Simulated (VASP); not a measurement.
# Li3NbP2 (P6/mmm) in VASP: optical spectrum with rev-vdW-DF2

Aim: the optical spectrum of Li3NbP2 with rev-vdW-DF2.

Everything below comes from runs of VASP 6.6.1. Logs are shortened: lines on timing, memory, paths and dates and some standing lists are left out, and cuts for length are marked.

### Step 1. The undisturbed crystal

The structure is hexagonal, space group P6/mmm (No. 191). Conventional cell: a = 4.780 Å, b = 4.780 Å, c = 4.023 Å, α = 90.00°, β = 90.00°, γ = 120.00°. Li (site symmetry mmm) has 4 Li at 2.39 Å and 4 P at 2.44 Å as nearest neighbours. Nb (site symmetry 6/mmm) has 6 P at 2.76 Å and 12 Li at 3.12 Å as nearest neighbours. Around P (site symmetry -6m2) lie 6 Li at 2.44 Å and 3 P at 2.76 Å and 3 Nb at 2.76 Å.

The cell was built by a generator and needn't be a form met in nature.

### Step 2. Optical spectrum, rev-vdW-DF2 (cell strained at random at fixed volume)

The input, INCAR:

```
PREC     = Accurate       # precision mode
ENCUT    = 520            # plane-wave cutoff, eV
EDIFF    = 1E-6           # SCF threshold, eV
ISMEAR   = 0              # smearing method
SIGMA    = 0.01           # smearing width, eV
LREAL    = F              # projectors in reciprocal space
LASPH    = T              # aspherical terms in the spheres
NELM     = 60             # most SCF steps
ALGO     = Normal         # electronic algorithm
ISIF     = 2              # what is computed and relaxed
LWAVE    = F              # write WAVECAR
LCHARG   = F              # write CHGCAR
GGA      = MK             # functional
LUSE_VDW = T            
AGGAC    = 0.0          
PARAM1   = 0.1234       
PARAM2   = 0.711357     
ZAB_VDW  = -1.8867      
LOPTICS  = T              # frequency-dependent dielectric function
NBANDS   = 64             # bands
NEDOS    = 2000           # points of the DOS
CSHIFT   = 0.1
```

The input, KPOINTS:

```
Automatic mesh
0
Gamma
  7 7 7
```

The input, POSCAR:

```
Li3NbP2
1.0
    4.6945470000      0.0457140000     -0.0250760000
   -2.3076790000      4.1736000000     -0.0300780000
   -0.0211030000     -0.0414130000      4.0424960000
Li Nb P
3 1 2
Cartesian
   -1.1643910000      2.0660935000      2.0062090000
    2.3367220000      0.0021505000      2.0087100000
    1.1828825000      2.0889505000      1.9936710000
    0.0000000000      0.0000000000      0.0000000000
    0.0263729926      2.7976517596     -0.0284106833
    2.3604950074      1.4216622404     -0.0267433167
```

Potentials or basis: VASP PAW PBE potentials, release 64 (Li_sv, Nb_sv, P).

Started as:

```sh
$ cat potpaw_PBE.64/Li_sv/POTCAR potpaw_PBE.64/Nb_sv/POTCAR potpaw_PBE.64/P/POTCAR > POTCAR
$ mpirun -np 1 vasp_std > vasp.out
```

OUTCAR:

```text
PREC = Accurate
   ENCUT = 520
   EDIFF = 1E-6
   ISMEAR = 0
   LREAL = F
   LASPH = T
   NELM = 60
   ISIF = 2
   GGA = MK

 ion  position               nearest neighbor table
   1  0.000  0.500  0.500-   3 2.35   3 2.35   2 2.42   2 2.42   5 2.42   6 2.42   6 2.47   5 2.47

   2  0.500  0.000  0.500-   3 2.38   3 2.38   1 2.42   1 2.42   5 2.43   6 2.43   5 2.48   6 2.48

   3  0.500  0.500  0.500-   1 2.35   1 2.35   2 2.38   2 2.38   5 2.43   6 2.43   6 2.43   5 2.43

   4  0.000  0.000  0.000-   5 2.71   6 2.71   6 2.76   5 2.76   6 2.80   5 2.80
   5  0.333  0.667  0.000-   1 2.42   3 2.43   2 2.43   3 2.43   1 2.47   2 2.48   4 2.71   6 2.71
                             6 2.76   4 2.76   6 2.80   4 2.80
   6  0.667  0.333  1.000-   1 2.42   3 2.43   2 2.43   3 2.43   1 2.47   2 2.48   4 2.71   5 2.71
                             5 2.76   4 2.76   5 2.80   4 2.80

  LATTYP: Found a triclinic cell.
 ALAT       =     4.8479677643
 B/A-ratio  =     0.9684133157
 C/A-ratio  =     0.8339088450
 COS(alpha) =     0.0106602008
 COS(beta)  =     0.0228613759
 COS(gamma) =     0.5008488718

  Lattice vectors:

 A1 = (   2.3868680000,   4.2193140000,  -0.0551540000)
 A2 = (   4.6945470000,   0.0457140000,  -0.0250760000)
 A3 = (   0.0211030000,   0.0414130000,  -4.0424960000)

Analysis of symmetry for initial positions (statically):
=====================================================================
 Subroutine PRICEL returns:
 Original cell was already a primitive cell.

 Routine SETGRP: Setting up the symmetry group for a
 triclinic supercell.

 Subroutine GETGRP returns: Found  2 space group operations
 (whereof  2 operations were pure point group operations)
 out of a pool of  2 trial point group operations.

The static configuration has the point symmetry S_2 .

Analysis of symmetry for dynamics (positions and initial velocities):
=====================================================================
 Subroutine PRICEL returns:
 Original cell was already a primitive cell.

 Routine SETGRP: Setting up the symmetry group for a
 triclinic supercell.

 Subroutine GETGRP returns: Found  2 space group operations
 (whereof  2 operations were pure point group operations)
 out of a pool of  2 trial point group operations.

The dynamic configuration has the point symmetry S_2 .

 Subroutine INISYM returns: Found  2 space group operations
 (whereof  2 operations are pure point group operations),
 and found     1 'primitive' translations

----------------------------------------------------------------------------------------

                                     Primitive cell

  volume of cell :      79.6213

  direct lattice vectors                    reciprocal lattice vectors
     4.694547000  0.045714000 -0.025076000     0.211884431  0.117172375  0.002306460
    -2.307679000  4.173600000 -0.030078000    -0.002307927  0.238342707  0.002429633
    -0.021103000 -0.041413000  4.042496000     0.001297168  0.002500209  0.247404305

  length of vectors
     4.694836537  4.769195321  4.042763199     0.242135700  0.238366264  0.247420339

  position of ions in fractional coordinates (direct lattice)
     0.000000000  0.500000000  0.500000000
     0.500000000  0.000000000  0.500000000
     0.500000000  0.500000000  0.500000000
     0.000000000  0.000000000  0.000000000
     0.333330000  0.666670000  0.000000000
     0.666670000  0.333330000  1.000000000

  ion indices of the primitive-cell ions
   primitive index   ion index
                 1           1
                 2           2
                 3           3
[... 106 lines left out ...]
   LEPSILON=     F    determine dielectric tensor
   LRPA    =     F    only Hartree local field effects (RPA)
 non-spin polarized calculation
 Gauss-broadening in eV      SIGMA  =   0.01
  energy-cutoff  :      520.00
  volume of cell :       79.62
 maximum number of plane-waves:      2166
   NGX = 17   NGY = 17   NGZ = 15

 number of electron      32.0000015 magnetization

 Free energy of the ion-electron system (eV)
  ---------------------------------------------------
  ext. energy  EPLUGINS =         0.00000000
  ---------------------------------------------------
  free energy    TOTEN  =       -21.84048008 eV

  energy without entropy =      -21.84036316  energy(sigma->0) =      -21.84042162

 E-fermi :   6.8444     XC(G=0): -10.5626

 val. band max:        6.8431274673   @ k =   0.4286  -0.1429   0.4286
 cond. band min:       6.8505247237   @ k =  -0.1429   0.1429   0.2857
 fundamental gap:      0.0073972564
 Fermi energy:         6.8444447086

 k-point     1 :       0.0000    0.0000    0.0000
  band No.  band energies     occupation
      1     -48.1737      2.00000
      2     -38.5849      2.00000
      3     -38.4607      2.00000
      4     -38.4287      2.00000
      5     -24.2342      2.00000
      6     -24.2178      2.00000
[... 733 lines left out ...]
     27      15.2667      0.00000
     28      16.0282      0.00000

 [... further k-points ...]

 [bands above 28 left out]

------------------------ aborting loop because EDIFF is reached ----------------------------------------

  FORCE on cell =-STRESS in cart. coord.  units (eV):
  Direction    XX          YY          ZZ          XY          YZ          ZX
  --------------------------------------------------------------------------------------
  -------------------------------------------------------------------------------------
  Total        1.3798625     -0.9657994     -0.8703451     -0.8442339      0.6755255      0.3574884
  in kB       27.7662416    -19.4342689    -17.5134923    -16.9880698     13.5932406      7.1935501
  external PRESSURE =      -3.0605066 kB  Pullay stress =       0.0000000 kB

 VOLUME and BASIS-vectors are now :
 -----------------------------------------------------------------------------
  energy-cutoff  :      520.00
  volume of cell :       79.62
      direct lattice vectors                 reciprocal lattice vectors
     4.694547000  0.045714000 -0.025076000     0.211884431  0.117172375  0.002306460
    -2.307679000  4.173600000 -0.030078000    -0.002307927  0.238342707  0.002429633
    -0.021103000 -0.041413000  4.042496000     0.001297168  0.002500209  0.247404305

 POSITION                                       TOTAL-FORCE (eV/Angst)
 -----------------------------------------------------------------------------------
     -1.16439      2.06609      2.00621         0.000000     -0.000000     -0.000000
      2.33672      0.00215      2.00871         0.000000     -0.000000      0.000000
      1.18288      2.08895      1.99367         0.000000     -0.000000      0.000000
      0.00000      0.00000      0.00000         0.000000     -0.000000      0.000000
      0.02637      2.79765     -0.02841        -0.015865      0.067127     -0.000101
      2.33939      1.38025      4.01575         0.015865     -0.067127      0.000101
 -----------------------------------------------------------------------------------
    total drift:                                0.000000      0.000000      0.000000

  FREE ENERGIE OF THE ION-ELECTRON SYSTEM (eV)
  ---------------------------------------------------
  free  energy   TOTEN  =       -21.8404800777 eV

  energy  without entropy=      -21.8403631555  energy(sigma->0) =      -21.84042162

Total vdW correction in eV:      4.2041985

 electrical conductivity sigma (Mega S m-1) (frequency dependency in vasprun.xml)
  --------------------------------------------------------------------------------------
       0.306       0.003      -0.003
       0.003       0.080       0.003
      -0.003       0.003       0.009

  frequency dependent IMAGINARY DIELECTRIC FUNCTION (independent particle, no local field effects) density-density
     E(ev)      X         Y         Z        XY        YZ        ZX
  --------------------------------------------------------------------------------------------------------------
     0.00000     0.00000     0.00000     0.00000     0.00000     0.00000     0.00000
     1.04984    21.97540    18.58512    15.45035    -1.92662    -0.07381     0.15668
     2.09968     7.82317     8.12049    16.89735     0.03879    -0.15142    -0.13082
     3.14952     8.72193     9.61937     4.78495    -0.44068    -0.20009    -0.07380
     4.19937    15.13704    15.58232     2.77405     0.15806    -0.24541    -0.10125
     5.24921    10.26616     9.41817     5.79131    -0.03775    -0.36546    -0.13357
[... 92 lines left out ...]
   102.88448     0.00009     0.00009     0.00010     0.00000     0.00000     0.00000
   103.93432     0.00009     0.00009     0.00009     0.00000     0.00000     0.00000

  frequency dependent      REAL DIELECTRIC FUNCTION (independent particle, no local field effects) density-density
     E(ev)        X           Y           Z          XY          YZ          ZX
  --------------------------------------------------------------------------------------------------------------
     0.00000    47.04200    83.45296    38.24495    -4.08220    11.96220    -2.53808
     1.04984    10.75637    15.62083     9.87960    -0.05361    -0.67186     0.08250
     2.09968     3.41156     2.30057     0.67726     0.59108    -0.14643    -0.09395
     3.14952     6.06955     7.71235    -0.48786     0.34485    -0.13128    -0.06710
     4.19937     5.73214     7.75514     3.53646     0.17569    -0.07731    -0.04653
     5.24921    -1.87404    -1.94071     4.50729     0.25271     0.13527     0.00217
[... 92 lines left out ...]
   102.88448     0.95965     0.95936     0.95567    -0.00002    -0.00009    -0.00005
   103.93432     0.96059     0.96030     0.95668    -0.00002    -0.00009    -0.00005

  frequency dependent IMAGINARY DIELECTRIC FUNCTION (independent particle, no local field effects) current-current
     E(ev)      X         Y         Z        XY        YZ        ZX
  --------------------------------------------------------------------------------------------------------------
     0.00000   159.27824   169.72092   124.94794   -14.73032     3.03385    -5.51447
     1.04984    23.60460    21.22152    16.93884    -1.84069    -0.21164     0.15339
     2.09968     8.03924     8.23459    16.85400     0.09971    -0.16754    -0.14275
     3.14952     9.03958    10.03620     4.69009    -0.41443    -0.20902    -0.07831
     4.19937    15.34697    15.89222     2.89315     0.16626    -0.24924    -0.10246
     5.24921    10.15373     9.30032     5.92573    -0.02938    -0.35971    -0.13297
[... 92 lines left out ...]
   102.88448     0.00001     0.00001     0.00001     0.00000     0.00000     0.00000
   103.93432     0.00001     0.00001     0.00001     0.00000     0.00000     0.00000

  frequency dependent      REAL DIELECTRIC FUNCTION (independent particle, no local field effects) current-current
     E(ev)        X           Y           Z          XY          YZ          ZX
  --------------------------------------------------------------------------------------------------------------
     0.00000    33.09334    28.58787    30.14818    -0.40018    -0.87163     0.54757
     1.04984     6.93863    12.76419     7.29855     0.29770    -0.51950     0.03054
     2.09968     2.77505     1.71966    -0.85848     0.57418    -0.10590    -0.08833
     3.14952     5.56479     7.18572    -0.73983     0.37147    -0.10119    -0.06157
     4.19937     5.02256     7.05369     3.43089     0.16234    -0.05619    -0.04145
     5.24921    -2.24277    -2.26669     4.30379     0.25110     0.15363     0.00698
[... 92 lines left out ...]
   102.88448     0.95970     0.95944     0.95571    -0.00002    -0.00008    -0.00005
   103.93432     0.96064     0.96038     0.95673    -0.00002    -0.00008    -0.00005
```

Run time: 16 min. Hardware: 1 thread of Intel Xeon Platinum 8488C (Sapphire Rapids), shared host; peak memory 1.3 GiB.

Results:

```yaml
Free_energy: -21.8405 eV
Largest_force: 0.069 eV/Å
Band_gap_on_the_k_mesh: none (metal or under the smearing width)
```

Forces in eV/Å, atoms in the order of the input:
```
Li   0.000  0.000  0.000
Li   0.000  0.000  0.000
Li   0.000  0.000  0.000
Nb   0.000  0.000  0.000
P   -0.016  0.067  0.000
P    0.016 -0.067  0.000
```

Levels at points of the mesh, in eV from the Fermi level:
```
           k point  band 14  band 15  band 16  band 17  band 18  band 19
(0.00, 0.00, 0.00)    -1.15    -0.88     0.37     0.59     0.73     3.58
```

Dielectric function (mean over the directions given):
```
energy (eV)  real part  imaginary part
       0.26      35.09           17.64
       0.73      26.45           23.37
       1.26      14.49           18.39
       1.73       0.03           20.19
       2.26       1.27           10.26
       2.78       4.56            8.75
       3.25       3.89            7.79
       3.78       5.53            6.78
       4.30       4.78           10.64
       4.78       0.76           11.44
       5.30       0.24            8.36
       5.83      -0.68            8.65
       6.30      -0.94            8.45
       6.82      -2.88            6.71
       7.30      -2.62            5.18
       7.82      -3.09            4.30
       8.35      -2.25            3.30
       8.82      -2.21            2.74
       9.34      -1.56            2.31
       9.87      -1.48            2.37
      10.34      -1.33            2.09
      10.87      -1.79            1.68
      11.39      -1.50            1.31
      11.86      -1.17            1.01
      12.39      -0.91            1.08
      12.91      -0.88            0.75
      13.39      -0.65            0.69
      13.91      -0.53            0.61
      14.38      -0.47            0.57
      14.91      -0.28            0.46
      15.43      -0.36            0.49
      15.91      -0.22            0.33
      16.43      -0.09            0.26
      16.95       0.03            0.19
      17.43       0.11            0.26
      17.95       0.16            0.20
      18.48       0.22            0.18
      18.95       0.27            0.20
      19.47       0.33            0.18
      20.00       0.38            0.16
```

Caveat: the cutoff is under 1.25 times the usual one of these potentials, so pressure, stress and relaxed cells hold a basis-set (Pulay) error; spectra need much finer meshes, so this one isn't converged; independent-particle spectra lack excitons; the intraband (Drude) part of a metal's response may be missing; the PAW data sets were made with another functional, which shifts forces and pressure a little.

### Step 3. The reference run

An earlier run on the cell as given: functional PBE; potentials or basis VASP PAW PBE potentials, release 64 (Li_sv, Nb_sv, P); cutoff 520 eV; k mesh 7 × 7 × 7; occupations fermi-dirac, width 0.05 eV; no spin polarisation.

* Band gap on the k mesh: none (metal or under the smearing width)
